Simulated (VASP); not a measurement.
# B13C2 (P1) in VASP: single point with PBE

Aim: the single point of B13C2 with PBE.

Everything below comes from runs of VASP 6.6.1. Logs are shortened: lines on timing, memory, paths and dates and some standing lists are left out, and cuts for length are marked.

## (1) The cell of the first run

The typed cell holds 30 atoms: a = 5.635 Å, b = 5.635 Å, c = 8.676 Å, α = 69.86°, β = 70.33°, γ = 60.10°.

## (2) Single point, PBE

INCAR reads:

```
SYSTEM = B13C2
ALGO = Normal ; EDIFF = 1E-6
ENCUT = 600 ; GGA = PE
GGA_COMPAT = .False. ; ISIF = 2
ISMEAR = 0 ; KPAR = 4
LASPH = .True. ; LCHARG = .False.
LREAL = .False. ; LWAVE = .False.
NBANDS = 68 ; NELM = 120
PREC = Accurate ; SIGMA = 0.02
```

KPOINTS reads:

```
k-points
0
Gamma
  7 7 4
  0 0 0
```

POSCAR reads:

```
B13C2
1.0
   -5.6350700000     -0.0052670000     -0.0374840000
   -2.8129740000      4.8825400000     -0.0605640000
   -2.8695500000      1.6947280000     -8.0109050000
B C
26 4
Direct
    0.7705698245      0.7752886781      0.6962519189
    0.2523582821      0.2444105979      0.2591176739
    0.6457043806      0.6522125295      0.5454814737
    0.1618418821      0.1530228287      0.0381908750
    0.6401826375      0.1479517263      0.5575306010
    0.1600076897      0.6476520465      0.0395126518
    0.1434754811      0.6452048800      0.5591764596
    0.3623720217      0.8415468743      0.9573129347
    0.8415840772      0.3409727950      0.4705073056
    0.8486535560      0.8398799977      0.9540318601
    0.3266345086      0.3348004162      0.4788685034
    0.8475504023      0.3624531416      0.9541238155
    0.3314059518      0.8518419578      0.4718473920
    0.6540303296      0.6693465641      0.3332395455
    0.6554178260      0.3261034134      0.3387988138
    0.1680643786      0.8448208929      0.8316415209
    0.3142035777      0.6672478991      0.3423225945
    0.8503322301      0.1634528109      0.8296860337
    0.1539099037      0.8347063208      0.1692838969
    0.6545230237      0.3335028982      0.6801358464
    0.8348382757      0.8330536742      0.1647385903
    0.3225748457      0.3233221317      0.6882537562
    0.8349960280      0.1577939198      0.1663693470
    0.3316858346      0.6581777421      0.6805636525
    0.8311393564      0.8340682234      0.5019148073
    0.3405869952      0.2939511960      0.0670199048
    0.6747355366      0.1473613848      0.0298504140
    0.1597213447      0.1575663229      0.8387763783
    0.7033915168      0.7044671075      0.8936274564
    0.1757964864      0.1892500373      0.4408731808
```

Potentials or basis: VASP PAW PBE potentials, release 64 (B, C).

Launch:

```sh
$ cat potpaw_PBE.64/B/POTCAR potpaw_PBE.64/C/POTCAR > POTCAR
$ mpirun -np 4 vasp_std > vasp.out
```

OUTCAR:

```text
SYSTEM = B13C2
   EDIFF = 1E-6
   ENCUT = 600
   GGA = PE
   ISIF = 2
   ISMEAR = 0
   LASPH = .True.
   LREAL = .False.
   NELM = 120
   PREC = Accurate

 ion  position               nearest neighbor table
   1  0.771  0.775  0.696-  25 1.55  29 1.57   5 1.93   7 1.94   3 2.10
   2  0.252  0.244  0.259-  30 1.45  26 1.54
   3  0.646  0.652  0.545-  25 1.68  24 1.75   9 1.76  13 1.76  20 1.76  14 1.80   1 2.10
   4  0.162  0.153  0.038-  26 1.68  28 1.73  19 1.78   8 1.79  23 1.79  12 1.80
   5  0.640  0.148  0.558-  25 1.69  22 1.76   9 1.77  20 1.77  11 1.78  15 1.81   1 1.93
   6  0.160  0.648  0.040-  26 1.70  16 1.76  19 1.77   8 1.78  21 1.78  10 1.80
   7  0.143  0.645  0.559-  25 1.68  22 1.76  24 1.77  13 1.77  11 1.78  17 1.79   1 1.94
   8  0.362  0.842  0.957-  29 1.64  28 1.74  16 1.78   6 1.78   4 1.79  19 1.82
   9  0.842  0.341  0.471-  30 1.60   3 1.76  20 1.77   5 1.77  14 1.83  15 1.84
  10  0.849  0.840  0.954-  29 1.65  27 1.75  16 1.76  18 1.77  21 1.79   6 1.80
  11  0.327  0.335  0.479-  30 1.60   5 1.78   7 1.78  22 1.79  17 1.82  15 1.83
  12  0.848  0.362  0.954-  29 1.64  28 1.74  27 1.75  18 1.80   4 1.80  23 1.80
  13  0.331  0.852  0.472-  30 1.61   3 1.76  24 1.76   7 1.77  14 1.82  17 1.83
[... 9 lines left out ...]
  23  0.835  0.158  0.166-  27 1.74  15 1.78   4 1.79  12 1.80  19 1.81  21 1.84
  24  0.332  0.658  0.681-  16 1.69   3 1.75  13 1.76   7 1.77  20 1.83  22 1.89
  25  0.831  0.834  0.502-   1 1.55   3 1.68   7 1.68   5 1.69
  26  0.341  0.294  0.067-   2 1.54  27 1.60   4 1.68   6 1.70
  27  0.675  0.147  0.030-  26 1.60  18 1.68  21 1.74  23 1.74  12 1.75  10 1.75
  28  0.160  0.158  0.839-  22 1.62   4 1.73  12 1.74   8 1.74  18 1.76  16 1.76
  29  0.703  0.704  0.894-   1 1.57  12 1.64   8 1.64  10 1.65
  30  0.176  0.189  0.441-   2 1.45   9 1.60  11 1.60  13 1.61

  LATTYP: Found a triclinic cell.
 ALAT       =     5.6352185028
 B/A-ratio  =     1.0015690109
 C/A-ratio  =     1.5396853751
 COS(alpha) =     0.0075606666
 COS(beta)  =     0.3442508119
 COS(gamma) =     0.5007882922

  Lattice vectors:

 A1 = (  -2.8129740000,   4.8825400000,  -0.0605640000)
 A2 = (   2.8220960000,   4.8878070000,  -0.0230800000)
 A3 = (  -2.8695500000,   1.6947280000,  -8.0109050000)

Analysis of symmetry for initial positions (statically):
=====================================================================
 Subroutine PRICEL returns:
 Original cell was already a primitive cell.

 Routine SETGRP: Setting up the symmetry group for a
 triclinic supercell.

 Subroutine GETGRP returns: Found  1 space group operations
 (whereof  1 operations were pure point group operations)
 out of a pool of  2 trial point group operations.

The static configuration has the point symmetry C_1 .

Analysis of symmetry for dynamics (positions and initial velocities):
=====================================================================
 Subroutine PRICEL returns:
 Original cell was already a primitive cell.

 Routine SETGRP: Setting up the symmetry group for a
 triclinic supercell.

 Subroutine GETGRP returns: Found  1 space group operations
 (whereof  1 operations were pure point group operations)
 out of a pool of  2 trial point group operations.

The dynamic configuration has the point symmetry C_1 .

 Subroutine INISYM returns: Found  1 space group operations
 (whereof  1 operations are pure point group operations),
 and found     1 'primitive' translations

----------------------------------------------------------------------------------------

                                     Primitive cell

  volume of cell :     219.6006

  direct lattice vectors                    reciprocal lattice vectors
    -5.635070000 -0.005267000 -0.037484000    -0.177644905 -0.101824302  0.042092178
    -2.812974000  4.882540000 -0.060564000    -0.000481413  0.205074357  0.043556464
    -2.869550000  1.694728000 -8.010905000     0.000834862 -0.001073954 -0.125356091

  length of vectors
     5.635197130  5.635218503  8.676463514     0.209039834  0.209649444  0.125363471

  position of ions in fractional coordinates (direct lattice)
     0.770569825  0.775288678  0.696251919
     0.252358282  0.244410598  0.259117674
     0.645704381  0.652212529  0.545481474
     0.161841882  0.153022829  0.038190875
     0.640182637  0.147951726  0.557530601
     0.160007690  0.647652046  0.039512652
[... 22 lines left out ...]
     0.703391517  0.704467108  0.893627456
     0.175796486  0.189250037  0.440873181

  ion indices of the primitive-cell ions
   primitive index   ion index
                 1           1
                 2           2
                 3           3
                 4           4
                 5           5
                 6           6
[... 22 lines left out ...]
                29          29
                30          30

----------------------------------------------------------------------------------------

 KPOINTS: k-points

Automatic generation of k-mesh.
 Grid dimensions read from file:
 generate k-points for:    7    7    4

 Generating k-lattice:

  Cartesian coordinates                     Fractional coordinates (reciprocal lattice)
    -0.025377844 -0.014546329  0.006013168     0.142857143  0.000000000  0.000000000
    -0.000068773  0.029296337  0.006222352    -0.000000000  0.142857143 -0.000000000
     0.000208715 -0.000268488 -0.031339023     0.000000000  0.000000000  0.250000000

  Length of vectors
     0.029862833  0.029949921  0.031340868

  Shift w.r.t. Gamma in fractional coordinates (k-lattice)
     0.000000000  0.000000000  0.000000000

 Subroutine IBZKPT returns following result:
 ===========================================

 Found     99 irreducible k-points:

 Following reciprocal coordinates:
            Coordinates               Weight
  0.000000  0.000000  0.000000      1.000000
  0.142857  0.000000  0.000000      2.000000
  0.285714  0.000000  0.000000      2.000000
  0.428571  0.000000  0.000000      2.000000
 -0.000000  0.142857 -0.000000      2.000000
  0.142857  0.142857  0.000000      2.000000
[... 16 lines left out ...]
 -0.428571  0.428571 -0.000000      2.000000
 -0.285714  0.428571 -0.000000      2.000000
 [... further k-points ...]
   k-points           NKPTS =     99   k-points in BZ     NKDIM =     99   number of bands    NBANDS=     68
   number of dos      NEDOS =    301   number of ions     NIONS =     30
   total plane-waves  NPLWV = 161280
   dimension x,y,z NGX =    48 NGY =   48 NGZ =   70
   dimension x,y,z NGXF=    96 NGYF=   96 NGZF=  140
   ions per type =              26   4
   NGX,Y,Z   is equivalent  to a cutoff of  14.16, 14.16, 13.41 a.u.
   NGXF,Y,Z  is equivalent  to a cutoff of  28.32, 28.32, 26.82 a.u.
 SYSTEM =  B13C2
   PREC   = accura    normal or accurate (medium, high low for compatibility)
   ISTART =      0    job   : 0-new  1-cont  2-samecut
   ICHARG =      2    charge: 1-file 2-atom 10-const
   ISPIN  =      1    spin polarized calculation?
   LNONCOLLINEAR =      F non collinear calculations
   LSORBIT =      F    spin-orbit coupling
   LASPH  =      T    aspherical Exc in radial PAW
   ENCUT  =  600.0 eV  44.10 Ry    6.64 a.u.  11.25 11.25 17.33*2*pi/ulx,y,z
   NELM   =    120;   NELMIN=  2; NELMDL= -5     # of ELM steps
   EDIFF  = 0.1E-05   stopping-criterion for ELM
   LREAL  =      F    real-space projection
   EDIFFG = 0.1E-04   stopping-criterion for IOM
   NSW    =      0    number of steps for IOM
   IBRION =     -1    ionic relax: 0-MD 1-quasi-New 2-CG
   NFREE  =      0    steps in history (QN), initial steepest desc. (CG)
   ISIF   =      2    stress and relaxation
   ISYM   =      2    0-nonsym 1-usesym 2-fastsym
   POTIM  = 0.5000    time-step for ionic-motion
   TEBEG  =    0.0;   TEEND  =   0.0 temperature during run
   PSTRESS=    0.0 pullay stress
   NELECT =      94.0000    total number of electrons
   NUPDOWN=      -1.0000    fix difference up-down
   EMIN   =  10.00;   EMAX   =-10.00  energy-range for DOS
   EFERMI =   0.00;   METHOD = LEGACY
   ISMEAR =     0;   SIGMA  =   0.02  broadening in eV -4-tet -1-fermi 0-gaus
   EFERMI_NEDOS =   21; number of points for ismear=-14 and -15
   IALGO  =     38    algorithm
   IMIX   =      4    mixing-type and parameters
     AMIX     =   0.40;   BMIX     =  1.00
     AMIX_MAG =   1.60;   BMIX_MAG =  1.00
  volume/ion in A,a.u.               =       7.32        49.40
  Fermi-wavevector in a.u.,A,eV,Ry     =   1.233785  2.331516 20.711147  1.522226
  Thomas-Fermi vector in A             =   2.368502
   LORBIT       =      0    0 simple, 1 ext, 2 COOP (PROOUT), +10 PAW based schemes
   GGA     = PE    functional components
   LHFCALC =     F    Hartree Fock is set to
   AEXX    =    0.0000 exact exchange contribution
   IVDW    =     0    specifies the selected vdW correction
   LEPSILON=     F    determine dielectric tensor
   LRPA    =     F    only Hartree local field effects (RPA)
 non-spin polarized calculation
 Gauss-broadening in eV      SIGMA  =   0.02
  energy-cutoff  :      600.00
  volume of cell :      219.60
 maximum number of plane-waves:      7367
 NGX is ok and might be reduce to    48
   NGX = 23   NGY = 23   NGZ = 35

 number of electron      94.0000000 magnetization

 Free energy of the ion-electron system (eV)
  ---------------------------------------------------
  ext. energy  EPLUGINS =         0.00000000
  ---------------------------------------------------
  free energy    TOTEN  =      -210.26141485 eV

  energy without entropy =     -210.26141485  energy(sigma->0) =     -210.26141485

 E-fermi :   5.4146     XC(G=0): -11.5313

 val. band max:        5.2795325077   @ k =   0.0000   0.0000   0.0000
 cond. band min:       5.8260258186   @ k =  -0.2857   0.2857   0.5000
 fundamental gap:      0.5464933110
 Fermi energy:         5.4145570183

 k-point     1 :       0.0000    0.0000    0.0000
  band No.  band energies     occupation
      1     -11.2803      2.00000
      2      -9.9808      2.00000
      3      -8.3329      2.00000
      4      -7.3831      2.00000
      5      -6.8296      2.00000
      6      -6.3121      2.00000
[... 1477 lines left out ...]
     58      11.0868      0.00000
     59      11.4953      0.00000

 [... further k-points ...]

 [bands above 59 left out]

------------------------ aborting loop because EDIFF is reached ----------------------------------------

  FORCE on cell =-STRESS in cart. coord.  units (eV):
  Direction    XX          YY          ZZ          XY          YZ          ZX
  --------------------------------------------------------------------------------------
  -------------------------------------------------------------------------------------
  Total       -0.1425236     -0.1112272      0.0819701      0.0319641     -0.0268117      0.0108900
  in kB       -1.0398338     -0.8114992      0.5980430      0.2332058     -0.1956148      0.0794521
  external PRESSURE =      -0.4177633 kB  Pullay stress =       0.0000000 kB

 VOLUME and BASIS-vectors are now :
 -----------------------------------------------------------------------------
  energy-cutoff  :      600.00
  volume of cell :      219.60
      direct lattice vectors                 reciprocal lattice vectors
    -5.635070000 -0.005267000 -0.037484000    -0.177644905 -0.101824302  0.042092178
    -2.812974000  4.882540000 -0.060564000    -0.000481413  0.205074357  0.043556464
    -2.869550000  1.694728000 -8.010905000     0.000834862 -0.001073954 -0.125356091

 POSITION                                       TOTAL-FORCE (eV/Angst)
 -----------------------------------------------------------------------------------
     -8.52101      4.96128     -5.65345        -0.006311     -0.002997     -0.013633
     -2.85313      1.63115     -2.10003         0.011857      0.011857      0.018461
     -7.03853      4.10550     -4.43350        -0.018196      0.011742      0.014348
     -1.45203      0.81101     -0.32128        -0.008524     -0.001747     -0.008163
     -5.62352      1.66387     -4.49928         0.003135     -0.011620      0.012543
     -2.83687      3.22831     -0.36175        -0.002260     -0.007293     -0.016377
[... 22 lines left out ...]
     -8.50962      4.95034     -7.22780        -0.002602      0.001008      0.005265
     -2.78809      1.67026     -3.54984        -0.012346     -0.000814     -0.055435
 -----------------------------------------------------------------------------------
    total drift:                                0.000064      0.000068      0.000149

  FREE ENERGIE OF THE ION-ELECTRON SYSTEM (eV)
  ---------------------------------------------------
  free  energy   TOTEN  =      -210.2614148539 eV

  energy  without entropy=     -210.2614148539  energy(sigma->0) =     -210.26141485
```

Wall time 10 min (4 MPI ranks of Intel Xeon Platinum 8259CL at 2.50GHz (Skylake/Cascade Lake), shared host); peak memory 1.2 GiB.

What came out:

* Free energy: -210.2614 eV
* Pressure: 0.0 GPa
* Largest force: 0.057 eV/Å
* Band gap on the k mesh: 0.55 eV (least direct gap 0.74 eV)

Forces in eV/Å, atoms in the order of the input:
```
B   -0.006 -0.003 -0.014
B    0.012  0.012  0.018
B   -0.018  0.012  0.014
B   -0.009 -0.002 -0.008
B    0.003 -0.012  0.013
B   -0.002 -0.007 -0.016
B    0.016  0.006  0.002
B   -0.014 -0.007 -0.013
B    0.001 -0.001  0.019
B    0.020 -0.016 -0.005
B    0.006 -0.007  0.007
B    0.002  0.012 -0.007
B   -0.006  0.000  0.014
B    0.004  0.000  0.013
B   -0.004 -0.002  0.011
B   -0.005 -0.002  0.017
B    0.006  0.009  0.012
B   -0.001  0.001  0.023
B   -0.019 -0.009 -0.007
B    0.005  0.000 -0.017
B    0.014 -0.008 -0.015
B   -0.012  0.004 -0.015
B    0.003  0.013 -0.009
B    0.002 -0.005 -0.020
B    0.013 -0.007 -0.008
B    0.008 -0.002  0.041
C   -0.007  0.019 -0.015
C    0.003  0.003  0.014
C   -0.003  0.001  0.005
C   -0.012 -0.001 -0.055
```

A k mesh can miss the band edges.
